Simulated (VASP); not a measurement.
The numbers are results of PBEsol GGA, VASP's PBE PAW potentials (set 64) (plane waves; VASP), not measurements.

A VASP calculation is set up with these files.

**POSCAR**
```
CsSnI3
1.0
  5.7902117272   0.0000000000   0.0000000000
  0.0000000000   5.7902117272   0.0000000000
  0.0000000000   0.0000000000   5.7902117272
Cs Sn I
1 1 3
Direct
  0.0000000000   0.0000000000   0.0000000000
  0.5000000000   0.5000000000   0.5000000000
  0.5000000000   0.0000000000   0.5000000000
  0.0000000000   0.5000000000   0.5000000000
  0.5000000000   0.5000000000   0.0000000000
```

**KPOINTS**
```
Automatic mesh
0
Gamma
6 6 6
0 0 0
```

**INCAR**
```
! general
SYSTEM =CsSnI3
PREC   =Accurate
ENCUT  =500   ! plane-wave cut-off (eV)
LREAL  =.FALSE.   ! projection in real space or not
LASPH  =.TRUE.

! electronic loop
EDIFF  =1E-6   ! SCF stop (eV)
NELM   =100   ! most electronic steps
ALGO   =Normal   ! blocked Davidson
LMAXMIX=4

! smearing
ISMEAR =1
SIGMA  =0.1

! functional
GGA    =PS   ! PBEsol

! ions
IBRION =2   ! conjugate gradients
NSW    =40   ! most ionic steps
ISIF   =3   ! ions, shape and volume
EDIFFG =-0.02
PSTRESS=50   ! kbar

! output
LWAVE  =.FALSE.
LCHARG =.FALSE.
```

POTCAR, in this order: Cs_sv Sn_d I (PBE.64 set). Program: vasp_std.

The run wrote:

OSZICAR:
```
       N       E                     dE             d eps       ncg     rms          rms(c)
DAV:   1     0.370498534880E+03    0.37050E+03   -0.18392E+04  1044   0.158E+03
DAV:   2     0.350140089793E+02   -0.33548E+03   -0.32863E+03  1174   0.339E+02
DAV:   3    -0.125204344563E+02   -0.47534E+02   -0.46863E+02  1256   0.132E+02
DAV:   4    -0.146529717644E+02   -0.21325E+01   -0.21230E+01  1240   0.314E+01
DAV:   5    -0.147179876995E+02   -0.65016E-01   -0.64974E-01  1654   0.548E+00    0.717E+00
DAV:   6    -0.146225331804E+02    0.95455E-01   -0.19020E-01  1356   0.290E+00    0.459E+00
DAV:   7    -0.146157490098E+02    0.67842E-02   -0.20138E-01  1356   0.228E+00    0.494E-01
DAV:   8    -0.146122662394E+02    0.34828E-02   -0.36016E-02  1274   0.136E+00    0.293E-01
DAV:   9    -0.146126642600E+02   -0.39802E-03   -0.19578E-03  1356   0.374E-01    0.640E-02
DAV:  10    -0.146126649657E+02   -0.70571E-06   -0.14655E-04  1500   0.106E-01    0.312E-02
DAV:  11    -0.146126802569E+02   -0.15291E-04   -0.58903E-05  1262   0.520E-02    0.109E-02
DAV:  12    -0.146126807434E+02   -0.48651E-06   -0.33018E-06  1094   0.135E-02
   1 F= -.85544926E+01 E0= -.85544745E+01  d E =-.855449E+01
       N       E                     dE             d eps       ncg     rms          rms(c)
DAV:   1    -0.145830747101E+02    0.29606E-01   -0.45148E-01  1336   0.647E+00    0.817E-01
DAV:   2    -0.145668672091E+02    0.16208E-01   -0.28910E-02  1384   0.177E+00    0.355E-01
DAV:   3    -0.145626000717E+02    0.42671E-02   -0.11116E-02  1424   0.918E-01    0.119E-01
DAV:   4    -0.145624089000E+02    0.19117E-03   -0.50114E-04  1362   0.157E-01    0.122E-01
DAV:   5    -0.145623598277E+02    0.49072E-04   -0.97475E-05  1526   0.800E-02    0.224E-02
DAV:   6    -0.145623597982E+02    0.29424E-07   -0.16301E-05  1376   0.396E-02    0.425E-03
DAV:   7    -0.145623595255E+02    0.27270E-06   -0.97886E-07   732   0.640E-03
   2 F= -.85551829E+01 E0= -.85551977E+01  d E =-.690319E-03
       N       E                     dE             d eps       ncg     rms          rms(c)
DAV:   1    -0.145799518291E+02   -0.17592E-01   -0.42179E-02  1342   0.200E+00    0.248E-01
DAV:   2    -0.145784544278E+02    0.14974E-02   -0.26687E-03  1374   0.534E-01    0.109E-01
DAV:   3    -0.145780542414E+02    0.40019E-03   -0.10355E-03  1418   0.280E-01    0.359E-02
DAV:   4    -0.145780327863E+02    0.21455E-04   -0.46730E-05  1368   0.483E-02    0.378E-02
DAV:   5    -0.145780241304E+02    0.86559E-05   -0.90390E-06  1474   0.242E-02    0.688E-03
DAV:   6    -0.145780235683E+02    0.56210E-06   -0.13726E-06   614   0.124E-02
   3 F= -.85553349E+01 E0= -.85553384E+01  d E =-.842290E-03
```

### OUTCAR
```
------------------------ aborting loop because EDIFF is reached ----------------------------------------
  FORCE on cell =-STRESS in cart. coord.  units (eV):
  Direction    XX          YY          ZZ          XY          YZ          ZX
  --------------------------------------------------------------------------------------
  Total        6.0228870      6.0228870      6.0228870     -0.0000000     -0.0000000      0.0000000
  in kB       50.0016468     50.0016468     50.0016468     -0.0000000     -0.0000000      0.0000000
  external PRESSURE =       0.0016468 kB  Pullay stress =      50.0000000 kB
  volume of cell :      192.99
      direct lattice vectors                 reciprocal lattice vectors
     5.778879834  0.000000000  0.000000000     0.173043917  0.000000000 -0.000000000
    -0.000000000  5.778879834  0.000000000    -0.000000000  0.173043917  0.000000000
     0.000000000 -0.000000000  5.778879834    -0.000000000 -0.000000000  0.173043917
 POSITION                                       TOTAL-FORCE (eV/Angst)
 -----------------------------------------------------------------------------------
      0.00000      0.00000      0.00000        -0.000000      0.000000      0.000000
      2.88944      2.88944      2.88944         0.000000     -0.000000      0.000000
      2.88944     -0.00000      2.88944        -0.000000      0.000000      0.000000
     -0.00000      2.88944      2.88944         0.000000      0.000000      0.000000
      2.88944      2.88944      0.00000        -0.000000      0.000000      0.000000
 -----------------------------------------------------------------------------------
    total drift:                                0.000000     -0.000000     -0.000000
  FREE ENERGIE OF THE ION-ELECTRON SYSTEM (eV)
  ---------------------------------------------------
  free  energy   TOTEN  =       -14.5780235683 eV

  energy  without entropy=      -14.5780341320  energy(sigma->0) =      -14.57802709
  enthalpy is  TOTEN    =        -8.5553349033 eV   P V=        6.0226886650

 reached required accuracy - stopping structural energy minimisation
```
(Selected blocks of OUTCAR.)

File CONTCAR:
```
CsSnI3
   1.00000000000000
     5.7788798339817165    0.0000000000000000    0.0000000000000000
    -0.0000000000000000    5.7788798339817165    0.0000000000000000
     0.0000000000000000   -0.0000000000000000    5.7788798339817165
  Cs              Sn              I
     1     1     3
Direct
     0.0000000000000000    0.0000000000000000    0.0000000000000000
     0.5000000000000000    0.5000000000000000    0.5000000000000000
     0.5000000000000000    0.0000000000000000    0.5000000000000000
     0.0000000000000000    0.5000000000000000    0.5000000000000000
     0.5000000000000000    0.5000000000000000    0.0000000000000000
```

OUTCAR:
```
 val. band max:        4.7788077760   @ k =   0.5000   0.5000   0.3333

 cond. band min:       4.9719898332   @ k =   0.5000   0.5000   0.5000


 Fermi energy:         4.9500394130

 k-point     1 :       0.0000    0.0000    0.0000
  band No.  band energies     occupation
      1     -17.6116      2.00000
      2     -17.2340      2.00000
      3     -17.2340      2.00000
      4     -17.1667      2.00000
      5     -17.1667      2.00000
      6     -17.1667      2.00000
      7      -9.7009      2.00000
      8      -8.3932      2.00000
      9      -8.3932      2.00000
     10      -4.4644      2.00000
     11      -4.4644      2.00000
     12      -4.4644      2.00000
     13      -1.2739      2.00000
     14      -1.1716      2.00000
     15      -1.1716      2.00000
     16      -1.1716      2.00000
     17       1.8369      2.00000
     18       1.8369      2.00000
     19       1.8369      2.00000
     20       2.1671      2.00000
     21       2.1671      2.00000
     22       2.1671      2.00000
     23       6.7136     -0.00000
     24       7.1157      0.00000
     25       7.1157      0.00000
     26       7.4410      0.00000

 k-point     2 :       0.1667    0.0000    0.0000
  band No.  band energies     occupation
      1     -17.6111      2.00000
      2     -17.2340      2.00000
      3     -17.2325      2.00000
      4     -17.1668      2.00000
      5     -17.1668      2.00000
      6     -17.1667      2.00000
      7      -9.6457      2.00000
      8      -8.4857      2.00000
      9      -8.3912      2.00000
     10      -4.4572      2.00000
     11      -4.4572      2.00000
     12      -4.4431      2.00000
     13      -2.1147      2.00000
     14      -1.1429      2.00000
     15      -1.1429      2.00000
     16      -0.0800      2.00000
     17       1.7540      2.00000
     18       1.7594      2.00000
     19       1.7594      2.00000
     20       2.0884      2.00000
     21       2.0884      2.00000
     22       2.1390      2.00000
...
```

Unless said otherwise, spin-orbit coupling is left out, though it shifts the bands of the heavy elements here. The lines "val. band max" and "cond. band min" don't mark a gap in this run: the bands at k = (0.5, 0.5, 0.5) are partly filled at the Fermi energy, so the squeezed cell comes out metallic at this level.

The compound is CsSnI3 in the cubic perovskite structure, the ideal cubic form; the compound distorts at low or room temperature. This run relaxes it under an external pressure of 5 GPa. Symmetry was kept, so distortions that lower it aren't found.
